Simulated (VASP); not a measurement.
# YCu (Fm-3m) in VASP: a series of runs, part 2 of 2

VASP 6.6.1.

### 3 Single point, PBE

This run uses another cell than the first one, of 48.35 Å³/atom.

INCAR

```
SYSTEM = YCu
ALGO = Normal ; EDIFF = 1E-6
ENCUT = 600 ; GGA = PE
GGA_COMPAT = .False. ; ISIF = 2
ISMEAR = 0 ; LASPH = .True.
LCHARG = .False. ; LREAL = .False.
LWAVE = .False. ; NBANDS = 18
NELM = 120 ; PREC = Accurate
SIGMA = 0.1
```

KPOINTS

```
k-points
0
Gamma
  4 4 4
  0 0 0
```

POSCAR

```
YCu
1.0
    0.0000000000      3.6431411200      3.6431411200
    3.6431411200      0.0000000000      3.6431411200
    3.6431411200      3.6431411200      0.0000000000
Y Cu
1 1
Direct
    0.5000000000      0.5000000000      0.5000000000
    0.0000000000      0.0000000000      0.0000000000
```

Potentials or basis: VASP PAW PBE potentials, release 64 (Y_sv, Cu).

Run with:

```bash
$ cat potpaw_PBE.64/Y_sv/POTCAR potpaw_PBE.64/Cu/POTCAR > POTCAR
$ mpirun -np 1 vasp_std > vasp.out
```

OUTCAR:

```text
SYSTEM = YCu
   EDIFF = 1E-6
   ENCUT = 600
   GGA = PE
   ISIF = 2
   ISMEAR = 0
   LASPH = .True.
   LREAL = .False.
   NELM = 120
   PREC = Accurate

 ion  position               nearest neighbor table
   1  0.500  0.500  0.500-
   2  0.000  0.000  0.000-

  LATTYP: Found a face centered cubic cell.
 ALAT       =     7.2862822400

  Lattice vectors:

 A1 = (   0.0000000000,   3.6431411200,   3.6431411200)
 A2 = (   3.6431411200,   0.0000000000,   3.6431411200)
 A3 = (   3.6431411200,   3.6431411200,   0.0000000000)

Analysis of symmetry for initial positions (statically):
=====================================================================
 Subroutine PRICEL returns:
 Original cell was already a primitive cell.

 Routine SETGRP: Setting up the symmetry group for a
 face centered cubic supercell.

 Subroutine GETGRP returns: Found 48 space group operations
 (whereof 48 operations were pure point group operations)
 out of a pool of 48 trial point group operations.

The static configuration has the point symmetry O_h .

Analysis of symmetry for dynamics (positions and initial velocities):
=====================================================================
 Subroutine PRICEL returns:
 Original cell was already a primitive cell.

 Routine SETGRP: Setting up the symmetry group for a
 face centered cubic supercell.

 Subroutine GETGRP returns: Found 48 space group operations
 (whereof 48 operations were pure point group operations)
 out of a pool of 48 trial point group operations.

The dynamic configuration has the point symmetry O_h .

 Subroutine INISYM returns: Found 48 space group operations
 (whereof 48 operations are pure point group operations),
 and found     1 'primitive' translations

----------------------------------------------------------------------------------------

                                     Primitive cell

  volume of cell :      96.7070

  direct lattice vectors                    reciprocal lattice vectors
     0.000000000  3.643141120  3.643141120    -0.137244203  0.137244203  0.137244203
     3.643141120  0.000000000  3.643141120     0.137244203 -0.137244203  0.137244203
     3.643141120  3.643141120  0.000000000     0.137244203  0.137244203 -0.137244203

  length of vectors
     5.152179582  5.152179582  5.152179582     0.237713933  0.237713933  0.237713933

  position of ions in fractional coordinates (direct lattice)
     0.500000000  0.500000000  0.500000000
     0.000000000  0.000000000  0.000000000

  ion indices of the primitive-cell ions
   primitive index   ion index
                 1           1
                 2           2

----------------------------------------------------------------------------------------

 KPOINTS: k-points

Automatic generation of k-mesh.
 Grid dimensions read from file:
 generate k-points for:    4    4    4

 Generating k-lattice:

  Cartesian coordinates                     Fractional coordinates (reciprocal lattice)
    -0.034311051  0.034311051  0.034311051     0.250000000  0.000000000  0.000000000
     0.034311051 -0.034311051  0.034311051     0.000000000  0.250000000  0.000000000
     0.034311051  0.034311051 -0.034311051     0.000000000  0.000000000  0.250000000

  Length of vectors
     0.059428483  0.059428483  0.059428483

  Shift w.r.t. Gamma in fractional coordinates (k-lattice)
     0.000000000  0.000000000  0.000000000

 Subroutine IBZKPT returns following result:
 ===========================================

 Found      8 irreducible k-points:

 Following reciprocal coordinates:
            Coordinates               Weight
  0.000000  0.000000  0.000000      1.000000
  0.250000  0.000000  0.000000      8.000000
  0.500000  0.000000  0.000000      4.000000
  0.250000  0.250000  0.000000      6.000000
  0.500000  0.250000  0.000000     24.000000
 -0.250000  0.250000  0.000000     12.000000
  0.500000  0.500000  0.000000      3.000000
 -0.250000  0.500000  0.250000      6.000000
   k-points           NKPTS =      8   k-points in BZ     NKDIM =      8   number of bands    NBANDS=     18
   number of dos      NEDOS =    301   number of ions     NIONS =      2
   total plane-waves  NPLWV =  74088
   dimension x,y,z NGX =    42 NGY =   42 NGZ =   42
   dimension x,y,z NGXF=    84 NGYF=   84 NGZF=   84
   ions per type =               1   1
   NGX,Y,Z   is equivalent  to a cutoff of  13.55, 13.55, 13.55 a.u.
   NGXF,Y,Z  is equivalent  to a cutoff of  27.10, 27.10, 27.10 a.u.
 SYSTEM =  YCu
   PREC   = accura    normal or accurate (medium, high low for compatibility)
   ISTART =      0    job   : 0-new  1-cont  2-samecut
   ICHARG =      2    charge: 1-file 2-atom 10-const
   ISPIN  =      1    spin polarized calculation?
   LNONCOLLINEAR =      F non collinear calculations
   LSORBIT =      F    spin-orbit coupling
   LASPH  =      T    aspherical Exc in radial PAW
   ENCUT  =  600.0 eV  44.10 Ry    6.64 a.u.  10.29 10.29 10.29*2*pi/ulx,y,z
   NELM   =    120;   NELMIN=  2; NELMDL= -5     # of ELM steps
   EDIFF  = 0.1E-05   stopping-criterion for ELM
   LREAL  =      F    real-space projection
   EDIFFG = 0.1E-04   stopping-criterion for IOM
   NSW    =      0    number of steps for IOM
   IBRION =     -1    ionic relax: 0-MD 1-quasi-New 2-CG
   NFREE  =      0    steps in history (QN), initial steepest desc. (CG)
   ISIF   =      2    stress and relaxation
   ISYM   =      2    0-nonsym 1-usesym 2-fastsym
   POTIM  = 0.5000    time-step for ionic-motion
   TEBEG  =    0.0;   TEEND  =   0.0 temperature during run
   PSTRESS=    0.0 pullay stress
   NELECT =      22.0000    total number of electrons
   NUPDOWN=      -1.0000    fix difference up-down
   EMIN   =  10.00;   EMAX   =-10.00  energy-range for DOS
   EFERMI =   0.00;   METHOD = LEGACY
   ISMEAR =     0;   SIGMA  =   0.10  broadening in eV -4-tet -1-fermi 0-gaus
   EFERMI_NEDOS =   21; number of points for ismear=-14 and -15
   IALGO  =     38    algorithm
   IMIX   =      4    mixing-type and parameters
     AMIX     =   0.40;   BMIX     =  1.00
     AMIX_MAG =   1.60;   BMIX_MAG =  1.00
  volume/ion in A,a.u.               =      48.35       326.31
  Fermi-wavevector in a.u.,A,eV,Ry     =   0.999378  1.888550 13.588902  0.998756
  Thomas-Fermi vector in A             =   2.131664
   LORBIT       =      0    0 simple, 1 ext, 2 COOP (PROOUT), +10 PAW based schemes
   GGA     = PE    functional components
   LHFCALC =     F    Hartree Fock is set to
   AEXX    =    0.0000 exact exchange contribution
   IVDW    =     0    specifies the selected vdW correction
   LEPSILON=     F    determine dielectric tensor
   LRPA    =     F    only Hartree local field effects (RPA)
 non-spin polarized calculation
 Gauss-broadening in eV      SIGMA  =   0.10
  energy-cutoff  :      600.00
  volume of cell :       96.71
 maximum number of plane-waves:      3250
 NGX is ok and might be reduce to    42
   NGX = 21   NGY = 21   NGZ = 21

 number of electron      21.9999988 magnetization

 Free energy of the ion-electron system (eV)
  ---------------------------------------------------
  ext. energy  EPLUGINS =         0.00000000
  ---------------------------------------------------
  free energy    TOTEN  =        -7.47486899 eV

  energy without entropy =       -7.44824054  energy(sigma->0) =       -7.46155477

 E-fermi :   0.5516     XC(G=0):  -7.3389

 val. band max:        0.4818282161   @ k =  -0.2500   0.5000   0.2500
 cond. band min:       0.5807029650   @ k =   0.2500   0.2500   0.0000
 fundamental gap:      0.0988747488
 Fermi energy:         0.5516460359

 k-point     1 :       0.0000    0.0000    0.0000
  band No.  band energies     occupation
      1     -44.5829      2.00000
      2     -24.4130      2.00000
      3     -24.4130      2.00000
      4     -24.4130      2.00000
      5      -3.4527      2.00000
      6      -1.5342      2.00000
[... 10 lines left out ...]
     17       4.5553      0.00000
     18       4.5553      0.00000
[... 127 lines left out ...]
 k-point     8 :      -0.2500    0.5000    0.2500
  band No.  band energies     occupation
      1     -44.5826      2.00000
      2     -24.4175      2.00000
      3     -24.4175      2.00000
      4     -24.4158      2.00000
      5      -1.5641      2.00000
      6      -1.4690      2.00000
[... 10 lines left out ...]
     17       2.3649      0.00000
     18       2.9777      0.00000

------------------------ aborting loop because EDIFF is reached ----------------------------------------

  FORCE on cell =-STRESS in cart. coord.  units (eV):
  Direction    XX          YY          ZZ          XY          YZ          ZX
  --------------------------------------------------------------------------------------
  -------------------------------------------------------------------------------------
  Total       -5.5842781     -5.5842781     -5.5842781      0.0000000      0.0000000      0.0000000
  in kB      -92.5165951    -92.5165951    -92.5165951      0.0000000      0.0000000      0.0000000
  external PRESSURE =     -92.5165951 kB  Pullay stress =       0.0000000 kB

 VOLUME and BASIS-vectors are now :
 -----------------------------------------------------------------------------
  energy-cutoff  :      600.00
  volume of cell :       96.71
      direct lattice vectors                 reciprocal lattice vectors
     0.000000000  3.643141120  3.643141120    -0.137244203  0.137244203  0.137244203
     3.643141120  0.000000000  3.643141120     0.137244203 -0.137244203  0.137244203
     3.643141120  3.643141120  0.000000000     0.137244203  0.137244203 -0.137244203

 POSITION                                       TOTAL-FORCE (eV/Angst)
 -----------------------------------------------------------------------------------
      3.64314      3.64314      3.64314        -0.000000      0.000000     -0.000000
      0.00000      0.00000      0.00000         0.000000     -0.000000      0.000000
 -----------------------------------------------------------------------------------
    total drift:                               -0.000000     -0.000000     -0.000000

  FREE ENERGIE OF THE ION-ELECTRON SYSTEM (eV)
  ---------------------------------------------------
  free  energy   TOTEN  =        -7.4748689940 eV

  energy  without entropy=       -7.4482405447  energy(sigma->0) =       -7.46155477
```

OSZICAR:

```text
N       E                     dE             d eps       ncg     rms          rms(c)
DAV:   1     0.129290427496E+03    0.12929E+03   -0.10728E+04   288   0.131E+03
DAV:   2    -0.115288896234E+01   -0.13044E+03   -0.12526E+03   306   0.292E+02
DAV:   3    -0.826258118752E+01   -0.71097E+01   -0.70051E+01   532   0.579E+01
DAV:   4    -0.866225510324E+01   -0.39967E+00   -0.36682E+00   406   0.931E+00
DAV:   5    -0.868079700187E+01   -0.18542E-01   -0.18513E-01   472   0.208E+00    0.114E+01
DAV:   6    -0.776681561626E+01    0.91398E+00   -0.30573E+00   372   0.235E+01    0.788E+00
DAV:   7    -0.771730247964E+01    0.49513E-01   -0.25963E+00   390   0.216E+01    0.765E+00
DAV:   8    -0.748271491140E+01    0.23459E+00   -0.19605E+00   334   0.192E+01    0.243E+00
DAV:   9    -0.748073599171E+01    0.19789E-02   -0.22891E-01   350   0.715E+00    0.676E-01
DAV:  10    -0.747521715824E+01    0.55188E-02   -0.51556E-02   366   0.330E+00    0.360E-01
DAV:  11    -0.747495343208E+01    0.26373E-03   -0.37593E-03   360   0.649E-01    0.221E-01
DAV:  12    -0.747486840217E+01    0.85030E-04   -0.55225E-04   396   0.271E-01    0.342E-02
DAV:  13    -0.747487329888E+01   -0.48967E-05   -0.37445E-05   416   0.311E-02    0.303E-02
DAV:  14    -0.747486916145E+01    0.41374E-05   -0.16322E-05   382   0.494E-02    0.115E-02
DAV:  15    -0.747486899405E+01    0.16740E-06   -0.90401E-07   214   0.684E-03
   1 F= -.74748690E+01 E0= -.74615548E+01  d E =-.266284E-01
```

stdout:

```text
POSCAR found type information on POSCAR Y Cu
 POSCAR found :  2 types and       2 ions
 scaLAPACK will be used
 LDA part: xc-table for (Slater+PW92), standard interpolation
 POSCAR, INCAR and KPOINTS ok, starting setup
 FFT: planning ... GRIDC
 FFT: planning ... GRID_SOFT
 FFT: planning ... GRID
 WAVECAR not read
 entering main loop
```

It took 40 s on 1 thread of Intel Xeon 8481C, shared host; peak memory 0.26 GiB.

What came out:

| Property | Result |
| --- | --- |
| Free energy | -7.4749 eV |
| Pressure | -9.3 GPa |
| Band gap on the k mesh | zero (bands 11 and 12 overlap by 0.83 eV) |

Caveat: the k points lie up to 0.37 Å⁻¹ apart, too coarse for converged energies and pressures of a metal.

The gap in the log of VASP goes by the Fermi energy; the results here count the filled bands.